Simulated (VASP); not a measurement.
VASP input:

### KPOINTS
```
Automatic mesh
0
Gamma
4 4 4
0 0 0
```

INCAR:
```
SYSTEM = Mo
PREC = Accurate
ENCUT = 400
EDIFF = 1E-6
NELM = 100
ALGO = Normal
LREAL = .FALSE.
LASPH = .TRUE.
ISMEAR = 1
SIGMA = 0.1
GGA = PE
LMAXMIX = 4
LWAVE = .FALSE.
LCHARG = .FALSE.
ISIF = 2
```

File POSCAR:
```
Mo
1
   -3.0358030500     3.0358030500     3.0358030500
    3.0358030500    -3.0358030500     3.0358030500
    3.0358030500     3.0358030500    -3.0358030500
Mo
1
Direct
  0.0000000000   0.0000000000   0.0000000000
```

POTCAR, in this order: Mo_sv (PBE.64 set). Program: vasp_std.

### Question
What happens when VASP runs on this input?

### Answer
There is a fault: the lattice was typed in bohr, and VASP reads ångström. The run ends without an error. Against the sound run, the energy per atom (σ→0) increases by 9.692 eV/atom; the pressure rises by 8.88 GPa; the volume rises by 570 %. Both runs are without spin polarization. Mo atoms this far apart are nearly free and would carry large moments, so the stretched cell's energy lies above that of its magnetic ground state, and the energy rise is overstated.

standard output:
```
 POSCAR found type information on POSCAR Mo
 POSCAR found :  1 types and       1 ions
 Reading from existing POTCAR
 Reading from existing POTCAR
 LDA part: xc-table for (Slater+PW92), standard interpolation
 POSCAR, INCAR and KPOINTS ok, starting setup
 WAVECAR not read
 entering main loop
       N       E                     dE             d eps       ncg     rms          rms(c)
DAV:   1     0.181633473456E+02    0.18163E+02   -0.61188E+03   288   0.843E+02
DAV:   2    -0.529734013291E+00   -0.18693E+02   -0.18118E+02   219   0.147E+02
DAV:   3    -0.129211003406E+01   -0.76238E+00   -0.58133E+00   223   0.163E+01
DAV:   4    -0.137068643844E+01   -0.78576E-01   -0.60759E-01   176   0.343E+00
DAV:   5    -0.137462336178E+01   -0.39369E-02   -0.39001E-02   253   0.753E-01    0.269E+00
DAV:   6    -0.126028000457E+01    0.11434E+00   -0.16771E+00   200   0.743E+00    0.251E+00
DAV:   7    -0.121149175345E+01    0.48788E-01   -0.22885E-01   200   0.376E+00    0.914E-01
DAV:   8    -0.122283827635E+01   -0.11347E-01   -0.18700E-02   176   0.116E+00    0.464E-01
DAV:   9    -0.122724568090E+01   -0.44074E-02   -0.98528E-03   184   0.650E-01    0.309E-01
DAV:  10    -0.122771108456E+01   -0.46540E-03   -0.45287E-03   176   0.383E-01    0.152E-01
DAV:  11    -0.122853156238E+01   -0.82048E-03   -0.93391E-04   192   0.286E-01    0.579E-02
DAV:  12    -0.122855820745E+01   -0.26645E-04   -0.32751E-04   176   0.995E-02    0.163E-02
DAV:  13    -0.122864522953E+01   -0.87022E-04   -0.73107E-05   184   0.560E-02    0.877E-03
DAV:  14    -0.122865243177E+01   -0.72022E-05   -0.85497E-06   198   0.228E-02    0.184E-03
DAV:  15    -0.122865231913E+01    0.11265E-06   -0.34371E-06   176   0.106E-02
   1 F= -.12286523E+01 E0= -.12280772E+01  d E =-.172539E-02
```

OUTCAR:
```
------------------------ aborting loop because EDIFF is reached ----------------------------------------
  FORCE on cell =-STRESS in cart. coord.  units (eV):
  Direction    XX          YY          ZZ          XY          YZ          ZX
  --------------------------------------------------------------------------------------
  Total       -2.3177599     -2.3177599     -2.3177599     -0.0000000      0.0000000      0.0000000
  in kB      -33.1816719    -33.1816719    -33.1816719     -0.0000000      0.0000000      0.0000000
  external PRESSURE =     -33.1816719 kB  Pullay stress =       0.0000000 kB
  volume of cell :      111.91
      direct lattice vectors                 reciprocal lattice vectors
    -3.035803050  3.035803050  3.035803050     0.000000000  0.164701066  0.164701066
     3.035803050 -3.035803050  3.035803050     0.164701066  0.000000000  0.164701066
     3.035803050  3.035803050 -3.035803050     0.164701066  0.164701066  0.000000000
 POSITION                                       TOTAL-FORCE (eV/Angst)
 -----------------------------------------------------------------------------------
      0.00000      0.00000      0.00000         0.000000     -0.000000     -0.000000
 -----------------------------------------------------------------------------------
    total drift:                               -0.000000     -0.000000      0.000000
  FREE ENERGIE OF THE ION-ELECTRON SYSTEM (eV)
  ---------------------------------------------------
  free  energy   TOTEN  =        -1.2286523191 eV

  energy  without entropy=       -1.2269269325  energy(sigma->0) =       -1.22807719
```
(Selected blocks of OUTCAR.)

To mend it, correct POSCAR, correct KPOINTS.
File POSCAR:
```
Mo
1
   -1.6065000000     1.6065000000     1.6065000000
    1.6065000000    -1.6065000000     1.6065000000
    1.6065000000     1.6065000000    -1.6065000000
Mo
1
Direct
  0.0000000000   0.0000000000   0.0000000000
```
KPOINTS:
```
Automatic mesh
0
Gamma
12 12 12
0 0 0
```
The mended run (PBE GGA, plane waves, VASP's PBE PAW potentials (set 64)) converges, and its OSZICAR ends with
```
   1 F= -.10920311E+02 E0= -.10920134E+02  d E =-.533601E-03
```

The compound is Mo in the bcc structure. The cell was not relaxed at this level.
